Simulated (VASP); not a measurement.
Method: PBE GGA with spin-orbit coupling, VASP's PBE PAW potentials (set 64) (plane waves; VASP).

The input files of a VASP run:

### INCAR
```
ALGO = Normal
EDIFF = 1E-6
ENCUT = 400
GGA = PE
GGA_COMPAT = F
ISIF = 2
ISMEAR = 1
LASPH = T
LCHARG = F
LMAXMIX = 4
LREAL = F
LSORBIT = T
LWAVE = F
MAGMOM = 6*0
NELM = 100
PREC = Accurate
SIGMA = 0.1
SYSTEM = FeAl
```

**POSCAR**
```
FeAl
1
    2.9102120000     0.0000000000     0.0000000000
    0.0000000000     2.8524460000     0.0000000000
    0.0000000000     0.0000000000     2.8970010000
Al Fe
1 1
Direct
  0.5000000000   0.5000000000   0.5000000000
  0.0093600000   0.0000000000   0.0000000000
```

File KPOINTS:
```
Automatic
0
gamma
 11 12 11
0 0 0
```

POTCAR, in this order: Al Fe (PBE.64 set). Program: vasp_ncl.

The resulting files:

OUTCAR:
```
 ion  position               nearest neighbor table
   1  0.500  0.500  0.500-   2 2.48   2 2.48   2 2.48   2 2.48   2 2.52   2 2.52   2 2.52   2 2.52
  LATTYP: Found a simple orthorhombic cell.
 ALAT       =     2.8524460000
 B/A-ratio  =     1.0156199276
 C/A-ratio  =     1.0202513913
 Subroutine PRICEL returns:
 Original cell was already a primitive cell.
 Subroutine GETGRP returns: Found  4 space group operations
The static configuration has the point symmetry C_2v.
The dynamic configuration has the point symmetry C_2v.
The overall configuration has the point symmetry C_2v.
 Subroutine INISYM returns: Found  4 space group operations
 Subroutine IBZKPT returns following result:
 Found    462 irreducible k-points:

 Following reciprocal coordinates:
            Coordinates               Weight
  0.000000  0.000000  0.000000      1.000000
  0.090909  0.000000  0.000000      1.000000
 -0.090909  0.000000  0.000000      1.000000
  0.181818  0.000000  0.000000      1.000000
 -0.181818  0.000000  0.000000      1.000000
  0.272727  0.000000  0.000000      1.000000
 -0.272727  0.000000  0.000000      1.000000
  0.363636  0.000000  0.000000      1.000000
 -0.363636  0.000000  0.000000      1.000000
  0.454545  0.000000  0.000000      1.000000
 -0.454545  0.000000  0.000000      1.000000
  0.000000  0.083333  0.000000      2.000000
  0.090909  0.083333  0.000000      2.000000
 -0.090909 -0.083333  0.000000      2.000000
  0.181818  0.083333  0.000000      2.000000
 -0.181818 -0.083333  0.000000      2.000000
  0.272727  0.083333  0.000000      2.000000
 -0.272727 -0.083333  0.000000      2.000000
  0.363636  0.083333  0.000000      2.000000
 -0.363636 -0.083333  0.000000      2.000000
  0.454545  0.083333  0.000000      2.000000
 -0.454545 -0.083333  0.000000      2.000000
  0.000000  0.166667  0.000000      2.000000
  0.090909  0.166667  0.000000      2.000000
 -0.090909 -0.166667  0.000000      2.000000
  0.181818  0.166667  0.000000      2.000000
 -0.181818 -0.166667  0.000000      2.000000
  0.272727  0.166667  0.000000      2.000000
 -0.272727 -0.166667  0.000000      2.000000
  0.363636  0.166667  0.000000      2.000000
 -0.363636 -0.166667  0.000000      2.000000
  0.454545  0.166667  0.000000      2.000000
 -0.454545 -0.166667  0.000000      2.000000
  0.000000  0.250000  0.000000      2.000000
  0.090909  0.250000  0.000000      2.000000
 -0.090909 -0.250000  0.000000      2.000000
  0.181818  0.250000  0.000000      2.000000
 -0.181818 -0.250000  0.000000      2.000000
  0.272727  0.250000  0.000000      2.000000
 -0.272727 -0.250000  0.000000      2.000000
   k-points           NKPTS =    462   k-points in BZ     NKDIM =    462   number of bands    NBANDS=     18
   number of dos      NEDOS =    301   number of ions     NIONS =      2
   total plane-waves  NPLWV =   8000
   dimension x,y,z NGX =    20 NGY =   20 NGZ =   20
   dimension x,y,z NGXF=    40 NGYF=   40 NGZF=   40
   ions per type =               1   1
   PREC   = accura    normal or accurate (medium, high low for compatibility)
   ISTART =      0    job   : 0-new  1-cont  2-samecut
   ICHARG =      2    charge: 1-file 2-atom 10-const
   ISPIN  =      1    spin polarized calculation?
   LNONCOLLINEAR =      T non collinear calculations
   LSORBIT =      T    spin-orbit coupling
   INIWAV =      1    electr: 0-lowe 1-rand  2-diag
   ENCUT  =  400.0 eV  29.40 Ry    5.42 a.u.   4.75  4.65  4.72*2*pi/ulx,y,z
   NELM   =    100;   NELMIN=  2; NELMDL= -5     # of ELM steps
   EDIFF  = 0.1E-05   stopping-criterion for ELM
   LREAL  =      F    real-space projection
...
```

OSZICAR:
```
       N       E                     dE             d eps       ncg     rms          rms(c)
DAV:   1     0.495457502524E+02    0.49546E+02   -0.40203E+03 16712   0.106E+03
DAV:   2    -0.122952785041E+02   -0.61841E+02   -0.58319E+02 16636   0.246E+02
DAV:   3    -0.145251047512E+02   -0.22298E+01   -0.21360E+01 20142   0.579E+01
DAV:   4    -0.145796901791E+02   -0.54585E-01   -0.54422E-01 20778   0.813E+00
DAV:   5    -0.145812106219E+02   -0.15204E-02   -0.15201E-02 20158   0.137E+00    0.137E+01
DAV:   6    -0.166836861780E+02   -0.21025E+01   -0.35570E+01 19416   0.136E+02    0.190E+01
DAV:   7    -0.126384538418E+02    0.40452E+01   -0.19192E+01 18718   0.887E+01    0.250E+00
DAV:   8    -0.126264466057E+02    0.12007E-01   -0.29718E-01 18656   0.621E+00    0.157E+00
DAV:   9    -0.126109675013E+02    0.15479E-01   -0.41324E-02 21546   0.442E+00    0.543E-01
DAV:  10    -0.126100451530E+02    0.92235E-03   -0.13127E-03 23500   0.684E-01    0.197E-01
DAV:  11    -0.126099587544E+02    0.86399E-04   -0.20460E-04 25338   0.254E-01    0.768E-02
DAV:  12    -0.126099556823E+02    0.30721E-05   -0.61152E-06 18694   0.307E-02    0.188E-02
DAV:  13    -0.126099544464E+02    0.12359E-05   -0.35788E-06 22442   0.336E-02    0.311E-03
DAV:  14    -0.126099544483E+02   -0.18883E-08   -0.11019E-07  8810   0.561E-03
   1 F= -.12609954E+02 E0= -.12609868E+02  d E =-.259444E-03  mag=    -0.0000     0.0000     0.0000
```

**OUTCAR**
```
------------------------ aborting loop because EDIFF is reached ----------------------------------------
  FORCE on cell =-STRESS in cart. coord.  units (eV):
  Direction    XX          YY          ZZ          XY          YZ          ZX
  --------------------------------------------------------------------------------------
  Total       -0.6619325     -0.2930337     -0.5765204      0.0000000      0.0000000      0.0000000
  in kB      -44.0994940    -19.5225904    -38.4091395      0.0000000      0.0000000      0.0000000
  external PRESSURE =     -34.0104080 kB  Pullay stress =       0.0000000 kB
  volume of cell :       24.05
      direct lattice vectors                 reciprocal lattice vectors
     2.910212000  0.000000000  0.000000000     0.343617578  0.000000000  0.000000000
     0.000000000  2.852446000  0.000000000     0.000000000  0.350576312  0.000000000
     0.000000000  0.000000000  2.897001000     0.000000000  0.000000000  0.345184555
 POSITION                                       TOTAL-FORCE (eV/Angst)
 -----------------------------------------------------------------------------------
      1.45511      1.42622      1.44850         0.209809      0.000000      0.000000
      0.02724      0.00000      0.00000        -0.209809      0.000000      0.000000
 -----------------------------------------------------------------------------------
    total drift:                                0.000238     -0.000000     -0.000000
  FREE ENERGIE OF THE ION-ELECTRON SYSTEM (eV)
  ---------------------------------------------------
  free  energy   TOTEN  =       -12.6099544483 eV

  energy  without entropy=      -12.6096950047  energy(sigma->0) =      -12.60986797

 Ion:    1  E_soc:     -0.0002640

 Ion:    2  E_soc:     -0.0144816
```
(Selected blocks of OUTCAR.)

The compound is FeAl in the CsCl type structure. The cubic cell is strained to an orthorhombic one and was not relaxed at this level, and atoms are displaced from their ideal sites. All moments start at zero and the run stays non-magnetic, whereas PBE's ground state of FeAl is ferromagnetic, so the energy, forces and stress are those of the non-magnetic state. The run is one of a series of settings (GGA_COMPAT = .FALSE., LSORBIT = .TRUE., MAGMOM = 0 0 0 0 0 0, program vasp_ncl against the base run), some of them coarse on purpose.
